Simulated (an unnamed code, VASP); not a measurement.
# TiTeSe in two plane-wave programs, part 2 of 2

Aim: how closely do two programs agree when they are given the same cell, functional and k mesh? The cell is taken from a series of runs on this material, whose earlier steps may have relaxed, scaled, displaced or heated it; both programs get it as it stands.

VASP 6.6.1 and the unnamed code.

So far: The starting structure; VASP: zone-centre phonons, PBEsol.

## Step 3: unnamed code: zone-centre phonons, PBEsol

Level of this step: the unnamed code beside VASP: Kohn-Sham DFT, plane waves, PBEsol (unnamed code).

The unnamed code runs on its PAW soft_1 files.

The same cell, functional, mesh and smearing now go to the unnamed code, which takes its cutoff from its data sets.

The input, input.yaml:

```yaml
crystal:
  lattice:
    - [3.5700281122, 0.0, 0.0]
    - [-1.7850140561, 3.1226523878, 0.0]
    - [0.0, 0.0, 30.0]
  atoms:
    - { symbol: Ti, position: [0.0001352736, 0.0002705473, 0.3369929157] }
    - { symbol: Se, position: [0.3324343064, 0.6648686128, 0.3842265166] }
    - { symbol: Te, position: [0.66743042, 0.33486084, 0.2754472343] }
  periodic: [true, true, false]
kpoints:
  mp_grid: { grid: [15, 15, 1] }
hamiltonian:
  xc: pbesol
  pseudopotentials: { kind: paw, paw: { folder: soft_1 }, xc_functional: pbe }
scf:
  occupations: { method: methfessel_paxton, width: 0.2 }
output:
  eigenvalues: true
phonons:
  method: dfpt
```

The run is started by

```sh
> dft run input.yaml --threads 4 --pin off --max-ram 16384MiB --backend cpu --events-out ev --progress --plain --runs-dir out
```

Numbers of over 12 decimals in the logs are rounded to 6 here.

Output:

```text
zone centre: on kpoints.mp_grid the ground state, and the responses unless they are solved on pairs of k-points, stand on 64 of the mesh's 225 k-points, reduced under 2 symmetry operations, with k and −k counted as one. Each operation leaves every solved displacement unchanged or reverses it
Engine: dft, aarch64-unknown-linux-gnu
Pseudopotentials: kind: paw
Pseudopotential: Ti, paw, valence charge 12, recommended cutoff 420 eV (normal), soft_1/Ti.paw
Pseudopotential: Se, paw, valence charge 16, recommended cutoff 420 eV (normal), soft_1/Se.paw
Pseudopotential: Te, paw, valence charge 16, recommended cutoff 420 eV (normal), soft_1/Te.paw
Functional definition: PBEsol
  exchange = pbesol_x
  correlation = pbesol_c
Crystal: 3 atoms, lattice volume = 334.439 Å³
Basis set: ecut = 420 eV, 6459 PW (Γ), exchange–correlation on 60×60×432 points (8 copies of the dense FFT grid, shifted against one another)
Bands: 27, of which v1, the nominal top of the filled ones, is band 22 counted from 1 (21 counted from 0)
Symmetry: 2 space group operations
k-points: 64 of 225 (time reversal used)
Non-local potential: Ti, projectors of the file, l = 0: 3, l = 1: 2, l = 2: 3, l = 3: 1
Non-local potential: Se, projectors of the file, l = 0: 2, l = 1: 2, l = 2: 3, l = 3: 1
Non-local potential: Te, projectors of the file, l = 0: 2, l = 1: 2, l = 2: 2, l = 3: 1
PAW form: soft (Blöchl's): semilocal exchange-correlation on the pseudo side does not see the compensation charge
PAW frozen core: Ti, regenerated for the run's functional, and the local potential with it (the file was generated under x = pbe(κ = 0.804, μ = 0.219515), c = pbe(β = 0.066725))
PAW frozen core: Se, regenerated for the run's functional, and the local potential with it (the file was generated under x = pbe(κ = 0.804, μ = 0.219515), c = pbe(β = 0.066725))
PAW frozen core: Te, regenerated for the run's functional, and the local potential with it (the file was generated under x = pbe(κ = 0.804, μ = 0.219515), c = pbe(β = 0.066725))
PAW one-centre angular grid: Ti, 590 points (default); XC on 64 Gauss nodes
PAW one-centre angular grid: Se, 590 points (default); XC on 64 Gauss nodes
PAW one-centre angular grid: Te, 590 points (default); XC on 64 Gauss nodes
Initial density: superposition of atomic densities (neutral atoms: chi_scale 0, normalization atom)
Initial wavefunctions: pseudopotential atomic-orbital guess
Functional: x = pbesol(κ = 0.804, μ = 0.123457), c = pbesol(β = 0.046)
SCF iter   1: F=—  HF=-14802.939828 eV  |F-HF|=—  |Δ(HF+E_count)|=         —  Δρ=1.66e-2  dr2=2.16e0  ethr=3.10e-3  ⟨swp⟩=13.6  Hψ=11697  notcnv=0
preconditioner: auto → LDOS  [metal: Δε(μ)=0.025 eV  Ē_g=7.088 eV  σ=0.200 eV  W_gap=0.11  n_scr=18 (ndim 8)  ℏωp=8.1 eV  f_vac=0.753  D(μ)=1.28/eV (n_scr^D=6)  β→1.0]
SCF iter   2: F=—  HF=-14803.346989 eV  |F-HF|=—  |Δ(HF+E_count)|=   4.07e-1  S|Δr|=    0.00e0  Δρ=1.52e-2  dr2=6.60e0  ethr=3.10e-3  ⟨swp⟩=5.0  Hψ=4990  notcnv=0  recentre
SCF iter   3: F=—  HF=-14802.471799 eV  |F-HF|=—  |Δ(HF+E_count)|=   8.75e-1  S|Δr|=    0.00e0  Δρ=4.70e-3  dr2=3.29e-1  ethr=3.10e-3  ⟨swp⟩=4.3  Hψ=4406  notcnv=0
SCF iter   4: F=—  HF=-14802.438657 eV  |F-HF|=—  |Δ(HF+E_count)|=   3.31e-2  S|Δr|=    0.00e0  Δρ=2.01e-3  dr2=2.38e-2  ethr=7.48e-4  ⟨swp⟩=2.1  Hψ=2555  notcnv=0
SCF iter   5: F=—  HF=-14802.436974 eV  |F-HF|=—  |Δ(HF+E_count)|=   1.68e-3  S|Δr|=    0.00e0  Δρ=6.15e-4  dr2=1.84e-3  ethr=5.42e-5  ⟨swp⟩=2.9  Hψ=3249  notcnv=0
SCF iter   6: F=—  HF=-14802.436816 eV  |F-HF|=—  |Δ(HF+E_count)|=   1.58e-4  S|Δr|=    0.00e0  Δρ=2.36e-4  dr2=1.87e-4  ethr=4.18e-6  ⟨swp⟩=3.8  Hψ=3650  notcnv=0
SCF iter   7: F=—  HF=-14802.436858 eV  |F-HF|=—  |Δ(HF+E_count)|=   4.18e-5  S|Δr|=    0.00e0  Δρ=4.26e-5  dr2=8.91e-6  ethr=4.25e-7  ⟨swp⟩=3.0  Hψ=2780  notcnv=0
SCF iter   8: F=—  HF=-14802.436855 eV  |F-HF|=—  |Δ(HF+E_count)|=   2.78e-6  S|Δr|=    0.00e0  Δρ=1.21e-5  dr2=5.40e-7  ethr=2.02e-8  ⟨swp⟩=3.3  Hψ=2991  notcnv=0
SCF iter   9: F=—  HF=-14802.436845 eV  |F-HF|=—  |Δ(HF+E_count)|=   9.75e-6  S|Δr|=    0.00e0  Δρ=3.10e-6  dr2=3.78e-8  ethr=1.23e-9  ⟨swp⟩=3.8  Hψ=3959  notcnv=0
SCF iter  10: F=—  HF=-14802.436846 eV  |F-HF|=—  |Δ(HF+E_count)|=   2.67e-7  S|Δr|=    0.00e0  Δρ=8.84e-7  dr2=3.86e-9  ethr=8.59e-11  ⟨swp⟩=3.6  Hψ=3795  notcnv=0
SCF iter  11: F=—  HF=-14802.436846 eV  |F-HF|=—  |Δ(HF+E_count)|=   1.88e-8  S|Δr|=    0.00e0  Δρ=1.70e-7  dr2=7.46e-11  ethr=8.78e-12  ⟨swp⟩=3.4  Hψ=3658  notcnv=0
SCF iter  12: F=—  HF=-14802.436846 eV  |F-HF|=—  |Δ(HF+E_count)|=   2.41e-9  S|Δr|=    0.00e0  Δρ=5.30e-8  dr2=2.01e-11  ethr=1.00e-12  ⟨swp⟩=15.1  Hψ=12927  notcnv=0
SCF iter  13: F=-14802.436846 eV  HF=-14802.436846 eV  |F-HF|=2.69e-10  |Δ(HF+E_count)|=  4.07e-10  S|Δr|=    0.00e0  Δρ=2.14e-8  dr2=2.70e-12  ethr=1.00e-12  ⟨swp⟩=8.3  Hψ=8678  notcnv=0
SCF 1 converged in 13 iterations: F = -14802.436846 eV  dr2 = 2.70e-12
  greatest PAW one-centre occupation: 1.000 electrons in one spin orbital (limit 2), on the Se atom at site 1 (counted from 0), in its partial waves of l = 2
DFPT response loops at Γ: preconditioner auto → none (partly filled bands, converged f_vac=0.760); β = 0.50; Broyden in place of MSR1
SCF converged after 13 iterations
Stability not checked: this state was not tested for a lower state beside it, because cold or Methfessel-Paxton smearing, or corrected tetrahedra, fill the levels in a way that the test cannot read (fill_not_monotonic; see scf.lower_state_search)
Free energy (F): -14802.436846 eV
Harris-Foulkes:  -14802.436846 eV  (|F-HF|=2.69e-10)
Internal energy: -14802.437543 eV  (E = F + TS)
E sigma→0 (E₀):  -14802.437020 eV
Entropy (-TS):   0.000697 eV (0.232 meV/atom)
Fermi energy:    -4.902755 eV
Step filling:    the computed levels leave a gap of 0.0182 eV = 0.1 smearing widths at the electron count; against every level under it full and every level over it empty, smearing changes F+E_penalty+E_count by +1.574 meV and its σ→0 estimate by +1.400 meV
--- Per-component energies (eV) ---
  E_band       = -1452.655343
  E_kinetic    = 563.959888
  E_local      = -96227.581264  (includes V_loc(G=0)·N_el)
  E_nonlocal   = -222.651482
  E_hartree    = 47764.916062
  E_xc         = -321.707785
  E_vxc        = -337.654232  (∫ρ·V_xc dr)
  E_paw        = -7696.932139  (= ΣΔE_a)
  E_vpaw       = -758.560148  (= ΣTr[D̂ρ^β])
  E_aug_tail   = -0.000365  (compensation charges beyond the density's cutoff)
  E_ewald      = 41336.036894
  E_core_change = 1.522648  (= ΣΔE_core)
  E_smearing   = 0.000697  (= −TS)
  E_closure    = -0.000000  (closes the sum)
  Σ components = -14802.436846   (vs F -14802.436846, Δ=0.00e0)
--- Band table (eV; the first three rows and the last of 64) ---
  k-point 0: bands = [... 18 lower, -7.1174, -6.7580, -4.5584, -4.5163, -4.1450, -3.8647, -3.7835, -1.3361, ... 1 higher]
  k-point 1: bands = [... 18 lower, -7.1102, -6.5591, -4.8737, -4.6774, -4.3173, -3.7079, -3.6564, -1.6782, ... 1 higher]
  k-point 2: bands = [... 18 lower, -7.0953, -6.3512, -5.6983, -4.9696, -4.4301, -3.5943, -3.4730, -2.2275, ... 1 higher]
  k-point 63: bands = [... 18 lower, -7.8709, -7.7977, -7.0976, -6.6572, -4.2802, -3.7548, -3.3990, -2.6278, ... 1 higher]
--- Phonons (Γ-DFPT): 9 representative perturbations + reference, on 64 of 225 k-points (Σ response iterations 42) ---
  k mesh reduced under 2 symmetry operations, with k and −k counted as one. Each operation leaves every solved displacement unchanged or reverses it
  ASR residual: 8.191e-5 → 0.000e0 eV/Å²; symmetrization residual: 2.422e-5 eV/Å²
  ASR residual per site (eV/Å²): 8.19e-5 2.80e-5 3.84e-5
  Γ frequencies (cm⁻¹): 0.00 0.00 0.00 104.94 105.22 159.55 199.47 201.89 313.55
  non-analytic LO–TO correction: not included (Born effective charges unavailable; polar crystals: no LO–TO splitting at Γ)
```

It took 2.7 min on 4 threads of Arm Neoverse V2, shared host; peak memory 2.3 GiB.

## Step 4: Comparison

Known differences besides the potentials themselves: the unnamed code cuts the interaction across the vacuum, VASP repeats the sheet without a dipole correction; the data sets hold 44 valence electrons in the unnamed code (on its PAW soft_1 files) and 24 in VASP; the cutoff is 420 eV in the unnamed code and 500 eV in VASP; the unnamed code makes its cores anew for this functional, VASP keeps those of its PBE data sets. Total energies have different zeros and are not compared.

The two programs side by side:

| quantity | unnamed code | VASP | difference |
| --- | --- | --- | --- |
| optical mode 1 (cm⁻¹) | 104.9 | 105.1 | -0.18 % |
| optical mode 2 (cm⁻¹) | 105.2 | 105.4 | -0.20 % |
| optical mode 3 (cm⁻¹) | 159.6 | 159.6 | -0.05 % |
| optical mode 4 (cm⁻¹) | 199.5 | 200.3 | -0.43 % |
| optical mode 5 (cm⁻¹) | 201.9 | 203.0 | -0.55 % |
| optical mode 6 (cm⁻¹) | 313.6 | 314.4 | -0.28 % |

Modes are paired by rising frequency, not by their patterns, so a pair may set unlike modes beside each other; they are those without the splitting of longitudinal modes. Where the cell holds vacuum, a pressure given here is an average over it and none of the material.

## Step 5: Summary of results

| Item | Value |
| --- | --- |
| r.m.s. difference of the optical zone-centre modes, each program's sorted by frequency (zone-centre phonons, PBEsol) | 0.69 cm⁻¹ |
| difference in optical mode 5 (zone-centre phonons, PBEsol) | -0.6 % |

What this shows: The r.m.s. difference of the optical zone-centre modes, each program's sorted by frequency is 0.69 cm⁻¹ (zone-centre phonons, PBEsol). The data sets hold unlike numbers of valence electrons (44 in the unnamed code and 24 in VASP), so part of the differences may come from the potentials. Among the rows given in per cent, the largest difference of the zone-centre phonons, PBEsol pair is in optical mode 5, -0.6 %. Such differences can come from data sets, numerical settings and the points named under the comparisons, not from the functional's error against experiment.

[Lines on the potential files, build, host, timing and source positions are cut from VASP's logs without a mark.]

[Logs are printed without paths, hosts, clocks, repeated set-up lines and the standing remarks that a program may print on its own settings, such as how far it seeks lower states.]

[Hosts, paths, dates, database ids (printed as entryN), source tags and the programs' standing remarks are cut or masked in the printed files.]

[VASP runs that did not converge can be left out without a line of their own.]
